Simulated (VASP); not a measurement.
VASP runs on CdTe (zincblende with its atoms slightly displaced, space group P1) share one base input (LDA (Ceperley-Alder, Perdew-Zunger), plane waves, VASP's LDA PAW potentials (set 64)) and change the settings named in each case.

INCAR:
```
! general
SYSTEM  = CdTe
PREC    = Accurate
ENCUT   = 300
LREAL   = .False.
LASPH   = .True.

! electronic loop
EDIFF   = 1E-6
NELM    = 100
ALGO    = Normal
LMAXMIX = 4

! smearing
ISMEAR  = 0
SIGMA   = 0.01

! ions
ISIF    = 2

! output
LWAVE   = .False.
LCHARG  = .False.
```

POSCAR:
```
CdTe
1
    0.0000000000     3.2821150000     3.2821150000
    3.2821150000     0.0000000000     3.2821150000
    3.2821150000     3.2821150000     0.0000000000
Cd Te
1 1
Direct
  0.0009680000  -0.0034340000  -0.0010670000
  0.2490320000   0.2534340000   0.2510670000
```

**KPOINTS**
```
Automatic
0
Gamma
6 6 6
0.5 0.5 0.5
```

POTCAR, in this order: Cd Te (LDA.64 set). Program: vasp_std.

```
change                                                                                                                  E(σ→0) (eV/atom)  pressure (GPa)  −TS (eV)
----------------------------------------------------------------------------------------------------------------------  ----------------  --------------  --------
base run                                                                                                                         -3.0053           -2.61    0.0000
EDIFF = 1E-09, ENCUT = 420, KPOINTS 9×9×9 Γ-centred mesh shifted by (0.5, 0.5, 0.5)                                              -3.0050           -2.80    0.0000
ENCUT = 180, ISMEAR = 1, SIGMA = 0.272                                                                                           -2.0283          -76.16    0.0026
ENCUT = 210, GGA = PS, KPOINTS 8×8×8 Γ-centred mesh shifted by (0.5, 0.5, 0.5), POTCAR Cd Te (PBE.64 set)                              …               …         …
ENCUT = 150, GGA = PS, SIGMA = 0.2, KPOINTS 2×2×2 Γ-centred mesh shifted by (0.5, 0.5, 0.5), POTCAR Cd Te (PBE.64 set)            1.4102         -185.25    0.0000
ENCUT = 240, KPOINTS 2×2×2 Γ-centred mesh shifted by (0.5, 0.5, 0.5)                                                             -2.9609           -8.45    0.0000
EDIFF = 1E-03, ENCUT = 240                                                                                                             …               …         …
```

### Question
Complete the blanks.

### Answer

- EDIFF = 1E-03, ENCUT = 240, E(σ→0) (eV/atom): -2.9834
- EDIFF = 1E-03, ENCUT = 240, pressure (GPa): -8.82
- EDIFF = 1E-03, ENCUT = 240, −TS (eV): 0.0000
- ENCUT = 210, GGA = PS, KPOINTS 8×8×8 Γ-centred mesh shifted by (0.5, 0.5, 0.5), POTCAR Cd Te (PBE.64 set), E(σ→0) (eV/atom): -2.5859
- ENCUT = 210, GGA = PS, KPOINTS 8×8×8 Γ-centred mesh shifted by (0.5, 0.5, 0.5), POTCAR Cd Te (PBE.64 set), pressure (GPa): -24.88
- ENCUT = 210, GGA = PS, KPOINTS 8×8×8 Γ-centred mesh shifted by (0.5, 0.5, 0.5), POTCAR Cd Te (PBE.64 set), −TS (eV): 0.0000

Energies of different potentials or functionals have different zeros. The large negative pressures at low ENCUT are mostly Pulay stress from the incomplete plane-wave basis, not a property of CdTe.

The structure comes from a computed database's CdTe entry; how it stands against other phases isn't given here. The cell was not relaxed at this level, its atoms were moved at random.
